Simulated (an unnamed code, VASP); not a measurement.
# Cross-check of Ti2NO2 (Ti2NO2 MXene monolayer) between VASP and the unnamed code, part 2 of 2

Aim: how closely do two programs agree when they are given the same cell, functional and k mesh? Of the first pair: The structure shown is the start of the unnamed-code relaxation below; VASP solves that cell, so the two are compared at the walk's first step.

VASP 6.6.1 and the unnamed code.

So far: Starting point; the unnamed code: relaxation, PBE with D4.

## Step 3: VASP: single point, PBE with D4, start cell, pair 1

Level of this step: PBE with D4, zero-moment start; plane waves and PAW (O, Ti_sv, N) (VASP).

The same cell, functional, mesh and smearing now go to VASP, with its own data sets.

Lines of VASP's logs that name or quote its potential files are left out.

File INCAR:

```
SYSTEM = Ti2NO2
PREC = Accurate
ENCUT = 520
EDIFF = 1E-06
NELM = 200
ISMEAR = -1
SIGMA = 0.05
LREAL = .FALSE.
ALGO = Normal
GGA = PE
IVDW = 13
NBANDS = 29
ISPIN = 2
MAGMOM = 0 0 0 0 -0
LASPH = .TRUE.
LMAXMIX = 4
LORBIT = 11
LWAVE = .FALSE.
LCHARG = .FALSE.
ISIF = 2
LDIPOL = .TRUE.
IDIPOL = 3
DIPOL = 0.5 0.5 0.5
LVHAR = .TRUE.
GGA_COMPAT = .FALSE.
NELMDL = -8
KPAR = 2
```

File POSCAR:

```
Ti2NO2
1.0
    3.0287400000      0.0000000000      0.0000000000
   -1.5143700000      2.6229660000      0.0000000000
    0.0000000000      0.0000000000     40.4158410000
O Ti N
2 2 1
Direct
    0.3333333333      0.6666666667      0.4416585071
    0.6666666667      0.3333333333      0.5583414929
    0.6666666667      0.3333333333      0.4704309135
    0.3333333333      0.6666666667      0.5295691113
    0.0000000000      0.0000000000      0.5000000124
```

File KPOINTS:

```
Automatic mesh
0
Gamma
12 12 1
0 0 0
```

The projector-augmented-wave data sets are O, Ti_sv and N (PBE family, release 64).

Launch:

```bash
> mpirun -np 2 vasp_std
```

Numbers of over 12 decimals in the logs are rounded to 6 here.

The program printed:

```text
[banner, memory and clock lines left out]
running    2 mpi-ranks, on    1 nodes
 distrk:  each k-point on    1 cores,    2 groups
 distr:  one band on    1 cores,    1 groups

 POSCAR found type information on POSCAR O TiN
 POSCAR found :  3 types and       5 ions
 LDA part: xc-table for (Slater+PW92), standard interpolation
 POSCAR, INCAR and KPOINTS ok, starting setup
 FFT: planning ... GRIDC
 FFT: planning ... GRID_SOFT
 FFT: planning ... GRID
 WAVECAR not read
 entering main loop
       N       E                     dE             d eps       ncg     rms          rms(c)
DAV:   1     0.445501326846E+03    0.44550E+03   -0.19748E+04  2724   0.116E+03
DAV:   2     0.200367619684E+02   -0.42546E+03   -0.41456E+03  2832   0.348E+02
DAV:   3    -0.524470381745E+02   -0.72484E+02   -0.71691E+02  3233   0.142E+02
DAV:   4    -0.581365211115E+02   -0.56895E+01   -0.56784E+01  3495   0.388E+01
DAV:   5    -0.585397498164E+02   -0.40323E+00   -0.40314E+00  3198   0.737E+00
DAV:   6    -0.585507660106E+02   -0.11016E-01   -0.11016E-01  3401   0.155E+00
DAV:   7    -0.585511463083E+02   -0.38030E-03   -0.38029E-03  3197   0.215E-01
DAV:   8    -0.585511518695E+02   -0.55613E-05   -0.55613E-05  3425   0.331E-02    0.264E+01
DAV:   9    -0.478922096145E+02    0.10659E+02   -0.93680E+01  2914   0.761E+01    0.170E+01
DAV:  10    -0.465231211282E+02    0.13691E+01   -0.42895E+01  2973   0.456E+01    0.989E+00
DAV:  11    -0.452460751678E+02    0.12770E+01   -0.31188E+00  2804   0.159E+01    0.412E+00
DAV:  12    -0.453330647074E+02   -0.86990E-01   -0.23721E+00  3330   0.980E+00    0.357E+00
DAV:  13    -0.452039795604E+02    0.12909E+00   -0.48574E-01  3387   0.426E+00    0.149E+00
DAV:  14    -0.451927012123E+02    0.11278E-01   -0.24589E-01  2948   0.396E+00    0.849E-01
[...]
DAV:  24    -0.451818197323E+02   -0.15031E-04   -0.12893E-06  1551   0.701E-03    0.138E-03
DAV:  25    -0.451818440032E+02   -0.24271E-04   -0.10495E-06  1649   0.487E-03    0.249E-03
DAV:  26    -0.451818548975E+02   -0.10894E-04   -0.55816E-07  1526   0.382E-03    0.950E-04
DAV:  27    -0.451818595594E+02   -0.46619E-05   -0.31274E-07  1282   0.368E-03    0.103E-03
DAV:  28    -0.451818622422E+02   -0.26828E-05   -0.12442E-07  1296   0.191E-03    0.508E-04
DAV:  29    -0.451818641648E+02   -0.19226E-05   -0.11685E-07  1247   0.147E-03    0.407E-04
DAV:  30    -0.451818652216E+02   -0.10568E-05   -0.32805E-08  1187   0.113E-03    0.300E-04
DAV:  31    -0.451818659369E+02   -0.71536E-06   -0.39287E-08  1217   0.842E-04
   1 F= -.46095814E+02 E0= -.46085974E+02  d E =-.196810E-01  mag=    -0.0000
```

Hardware: 2 MPI ranks of AMD EPYC 9R45 (Zen 5), shared host.

Parts of OUTCAR (step 3):

```text
ion  position               nearest neighbor table
   1  0.333  0.667  0.442-   3 2.10   3 2.10   3 2.10
   2  0.667  0.333  0.558-   4 2.10   4 2.10   4 2.10
   3  0.667  0.333  0.470-   1 2.10   1 2.10   1 2.10   5 2.12   5 2.12   5 2.12
   4  0.333  0.667  0.530-   2 2.10   2 2.10   2 2.10   5 2.12   5 2.12   5 2.12
   5  0.000  0.000  0.500-   3 2.12   4 2.12   3 2.12   4 2.12   3 2.12   4 2.12

  LATTYP: Found a hexagonal cell.
 ALAT       =     3.0287400000
 C/A-ratio  =    13.3441104222

 Subroutine GETGRP returns: Found 12 space group operations
 (whereof 12 operations were pure point group operations)

The static configuration has the point symmetry D_3d.

 Found     19 irreducible k-points:

   k-points           NKPTS =     19   k-points in BZ     NKDIM =     19   number of bands    NBANDS=     29

   dimension x,y,z NGX =    24 NGY =   24 NGZ =  320
   dimension x,y,z NGXF=    48 NGYF=   48 NGZF=  640

   ENCUT  =  520.0 eV  38.22 Ry    6.18 a.u.   5.63  5.63 75.15*2*pi/ulx,y,z

   NELECT =      41.0000    total number of electrons

 k-points in reciprocal lattice and weights: Automatic mesh
   0.00000000  0.00000000  0.00000000       0.007
   0.08333333 -0.00000000  0.00000000       0.042
   0.16666667  0.00000000  0.00000000       0.042
   0.25000000 -0.00000000  0.00000000       0.042
   0.33333333 -0.00000000  0.00000000       0.042
   0.41666667 -0.00000000  0.00000000       0.042
   0.50000000 -0.00000000  0.00000000       0.021
   0.08333333  0.08333333  0.00000000       0.042
   0.16666667  0.08333333  0.00000000       0.083
[...]
0.33333333  0.25000000  0.00000000       0.083
   0.33333333  0.33333333  0.00000000       0.014

 dipolmoment           0.000000      0.000000     -0.000011 electrons x Angstroem

 average (electrostatic) potential at core
       1 -80.0535       2 -80.0537       3 -86.9979       4 -86.9981       5 -74.4747

 E-fermi :  -4.9688

 spin component 1
 k-point     1 :       0.0000    0.0000    0.0000
  band No.  band energies     occupation
    ...
     16      -8.0246      1.00000
     17      -8.0246      1.00000
     18      -6.9334      1.00000
     19      -6.6371      1.00000
     20      -6.6371      1.00000
     21      -4.8692      0.12019
     22      -4.8692      0.12019
     23      -4.2619      0.00000
     24      -3.5947      0.00000
     25      -3.5947      0.00000
    ...

 k-point     2 :       0.0833   -0.0000    0.0000
  band No.  band energies     occupation
    ...
     16      -8.3106      1.00000
     17      -8.0076      1.00000
     18      -7.0770      1.00000
     19      -6.8458      1.00000
     20      -6.7408      1.00000
     21      -4.8300      0.05861
     22      -4.6494      0.00168
     23      -4.2131      0.00000
     24      -3.5451      0.00000
     25      -3.5320      0.00000
    ...

 k-point     3 :       0.1667    0.0000    0.0000
  band No.  band energies     occupation
    ...
     17      -7.9801      1.00000
     18      -7.8685      1.00000
     19      -7.2019      1.00000
     20      -6.7074      1.00000
     21      -5.0141      0.71221
     22      -4.2767      0.00000
     23      -3.9097      0.00000
     24      -3.4315      0.00000
     25      -3.3382      0.00000
     26      -2.7769      0.00000
    ...

 k-point     4 :       0.2500   -0.0000    0.0000
  band No.  band energies     occupation
    ...
     17      -7.9805      1.00000
     18      -7.8338      1.00000
     19      -7.4260      1.00000
     20      -7.0594      1.00000
     21      -5.2610      0.99711
     22      -3.9562      0.00000
     23      -3.5566      0.00000
     24      -3.4105      0.00000
     25      -3.0213      0.00000
     26      -2.7125      0.00000
    ...

 k-point     5 :       0.3333   -0.0000    0.0000
  band No.  band energies     occupation
    ...
     17      -8.0042      1.00000
     18      -7.9856      1.00000
     19      -7.4840      1.00000
     20      -7.3047      1.00000
     21      -5.4810      0.99996
     22      -3.6323      0.00000
     23      -3.5164      0.00000
     24      -3.2075      0.00000
     25      -2.8376      0.00000
     26      -2.6599      0.00000
    ...

 k-point     6 :       0.4167   -0.0000    0.0000
  band No.  band energies     occupation
    ...
     17      -8.3133      1.00000
     18      -7.9752      1.00000
     19      -7.4637      1.00000
     20      -7.3553      1.00000
     21      -5.6188      1.00000
     22      -3.6189      0.00000
     23      -3.3386      0.00000
     24      -2.9305      0.00000
     25      -2.8143      0.00000
     26      -2.6482      0.00000
    ...

  DFT-D4 for vdW energy calculation

  Edisp (eV):   -0.91395

  Total      -5.73569    -5.73569    -5.80317    -0.00000     0.00000     0.00000
  in kB     -28.62135   -28.62135   -28.95808    -0.00000     0.00000     0.00000
  external pressure =      -28.73 kB  Pullay stress =        0.00 kB

  energy-cutoff  :      520.00
  volume of cell :      321.07
      direct lattice vectors                 reciprocal lattice vectors
     3.028740000  0.000000000  0.000000000     0.330170302  0.190623897  0.000000000
    -1.514370000  2.622966000  0.000000000     0.000000000  0.381247794  0.000000000
     0.000000000  0.000000000 40.415841000     0.000000000  0.000000000  0.024742774

 POSITION                                       TOTAL-FORCE (eV/Angst)
 -----------------------------------------------------------------------------------
     -0.00000      1.74864     17.85000        -0.000000     -0.000000      3.125639
      1.51437      0.87432     22.56584         0.000000      0.000000     -3.125639
      1.51437      0.87432     19.01286        -0.000000     -0.000000     -3.762427
     -0.00000      1.74864     21.40298         0.000000      0.000000      3.762427
      0.00000      0.00000     20.20792        -0.000000      0.000000     -0.000000
 -----------------------------------------------------------------------------------
    total drift:                                0.000000     -0.000000     -0.003756

  FREE ENERGIE OF THE ION-ELECTRON SYSTEM (eV)
  ---------------------------------------------------
  free  energy   TOTEN  =       -46.0958140734 eV

  energy  without entropy=      -46.0761330375  energy(sigma->0) =      -46.08597356

 vacuum level on the upper side and lower side of the slab         2.405         2.405

 total charge
# of ion       s       p       d       tot
------------------------------------------
    1        1.581   3.333   0.000   4.915
    2        1.581   3.333   0.000   4.915
    3        2.185   6.218   1.809  10.212
    4        2.185   6.218   1.809  10.212
    5        1.252   2.512   0.000   3.764
--------------------------------------------------
tot          8.785  21.615   3.617  34.017

 magnetization (x)
# of ion       s       p       d       tot
------------------------------------------
    1        0.000   0.000   0.000   0.000
    2        0.000   0.000   0.000   0.000
    3        0.000  -0.000  -0.000  -0.000
    4        0.000  -0.000  -0.000  -0.000
    5        0.000   0.000   0.000   0.000
--------------------------------------------------
tot          0.000   0.000  -0.000  -0.000

[... 3 further parts left out ...]
```

This run allows spin, but its moments start at zero, where symmetry between the spins tends to hold them, although Ti can carry a moment. Its electron count is odd, so without a moment it is a metal by construction.

## Step 4: Comparison

Known differences besides the potentials themselves: the unnamed code cuts the interaction across the vacuum, VASP repeats the sheet with a dipole correction (LDIPOL); the cutoff is 420 eV in the unnamed code and 520 eV in VASP. Total energies have different zeros and are not compared.

Forces (eV/Å; atoms numbered as in POSCAR):

| atom | unnamed code x, y, z | VASP x, y, z |
| --- | --- | --- |
| O1 | 0.000, 0.000, 3.153 | 0.000, 0.000, 3.126 |
| O2 | 0.000, 0.000, -3.153 | 0.000, 0.000, -3.126 |
| Ti3 | 0.000, 0.000, -3.781 | 0.000, 0.000, -3.762 |
| Ti4 | 0.000, 0.000, 3.781 | 0.000, 0.000, 3.762 |
| N5 | 0.000, 0.000, 0.000 | 0.000, 0.000, 0.000 |

The forces differ by 12 meV/Å r.m.s., which is 0.7 % of the r.m.s. force of 1.786 eV/Å (both taken over all components). Moments aren't recorded for both runs of this pair, so they may hold unlike magnetic states. Where the cell holds vacuum, a pressure given here is an average over it and none of the material.

## Step 5: unnamed code: relaxation, PBE with D4

This run makes the geometry at which the two programs are then compared.

The structure compared here is the end of the unnamed-code relaxation.

This is the run of step 2 again, met here at its other cell.

## Step 6: VASP: single point, PBE with D4, relaxed cell, pair 2

The same cell, functional, mesh and smearing now go to VASP, with its own data sets.

INCAR is that of step 3.

File POSCAR:

```
Ti2NO2
1.0
    2.9817264291      0.0000000000      0.0000000000
   -1.4908632146      2.5822508348      0.0000000000
    0.0000000000      0.0000000000     40.4158413354
O Ti N
2 2 1
Direct
    0.3333333333      0.6666666667      0.4454997406
    0.6666666667      0.3333333333      0.5545002594
    0.6666666667      0.3333333333      0.4688305675
    0.3333333333      0.6666666667      0.5311694325
    0.0000000000      0.0000000000      0.5000000000
```

KPOINTS is that of step 3.

Launch:

```bash
> mpirun -np 2 vasp_std
```

The program printed:

```text
[... set-up lines as in an earlier step ...]
 entering main loop
       N       E                     dE             d eps       ncg     rms          rms(c)
DAV:   1     0.462256571741E+03    0.46226E+03   -0.20007E+04  2708   0.116E+03
DAV:   3    -0.526862652404E+02   -0.72686E+02   -0.71851E+02  3193   0.146E+02
DAV:   4    -0.587188329602E+02   -0.60326E+01   -0.60200E+01  3512   0.404E+01
DAV:   5    -0.591133255665E+02   -0.39449E+00   -0.39444E+00  3161   0.749E+00
[...]
DAV:  29    -0.459691536609E+02   -0.19599E-05   -0.58536E-08  1392   0.111E-03    0.220E-04
DAV:  30    -0.459691547353E+02   -0.10744E-05   -0.24692E-08  1320   0.577E-04    0.125E-04
DAV:  31    -0.459691551848E+02   -0.44948E-06   -0.17996E-08  1380   0.582E-04
   1 F= -.46962665E+02 E0= -.46949810E+02  d E =-.257101E-01  mag=     0.0001
```

From OUTCAR (step 6):

```text
  Edisp (eV):   -0.99351

  Total      -0.02988    -0.02988    -0.03407     0.00000     0.00000     0.00000
  in kB      -0.15382    -0.15382    -0.17540     0.00000     0.00000     0.00000
  external pressure =       -0.16 kB  Pullay stress =        0.00 kB

 POSITION                                       TOTAL-FORCE (eV/Angst)
 -----------------------------------------------------------------------------------
     -0.00000      1.72150     18.00525        -0.000000      0.000000     -0.022131
      1.49086      0.86075     22.41059        -0.000000      0.000000      0.022131
      1.49086      0.86075     18.94818         0.000000      0.000000      0.030175
     -0.00000      1.72150     21.46766        -0.000000     -0.000000     -0.030175
      0.00000      0.00000     20.20792        -0.000000      0.000000      0.000000
 -----------------------------------------------------------------------------------
    total drift:                                0.000000      0.000000     -0.000000

  FREE ENERGIE OF THE ION-ELECTRON SYSTEM (eV)
  ---------------------------------------------------
  free  energy   TOTEN  =       -46.9626654016 eV

  energy  without entropy=      -46.9369553481  energy(sigma->0) =      -46.94981037

 magnetization (x)
# of ion       s       p       d       tot
------------------------------------------
    1       -0.000  -0.000   0.000  -0.000
    2       -0.000  -0.000   0.000  -0.000
    3        0.000   0.000   0.000   0.000
    4        0.000   0.000   0.000   0.000
    5       -0.000  -0.000   0.000  -0.000
--------------------------------------------------
tot         -0.000  -0.000   0.000   0.000

[... 1 part as in an earlier step ...]

[... 2 further parts left out ...]
[key lines of the parts left out:]
E-fermi :  -3.4573
```

## Step 7: Comparison

The largest component of a force difference here is 30 meV/Å. Where the cell holds vacuum, a pressure given here is an average over it and none of the material.

## Step 8: Summary of results

```json
{
  "r.m.s. force difference (single point, PBE with D4, start cell, pair 1)": "0.68 % of the r.m.s. force",
  "r.m.s. force difference (single point, PBE with D4, relaxed cell, pair 2)": "14 meV/Å"
}
```

The r.m.s. force difference is 14 meV/Å (single point, PBE with D4, relaxed cell, pair 2), beyond the 12 meV/Å picked in this series as the mark of a large difference. What causes the difference of the single point, PBE with D4, relaxed cell, pair 2 pair stays open here. Such differences can come from data sets, numerical settings and the points named under the comparisons, not from the functional's error against experiment.

[Lines on the potential files, build, host, timing and source positions are cut from VASP's logs without a mark.]

[Logs are printed without paths, hosts, clocks, repeated set-up lines and the standing remarks that a program may print on its own settings, such as how far it seeks lower states.]

[Hosts, paths, dates, database ids (printed as entryN), source tags and the programs' standing remarks are cut or masked in the printed files.]

[VASP runs that did not converge can be left out without a line of their own.]
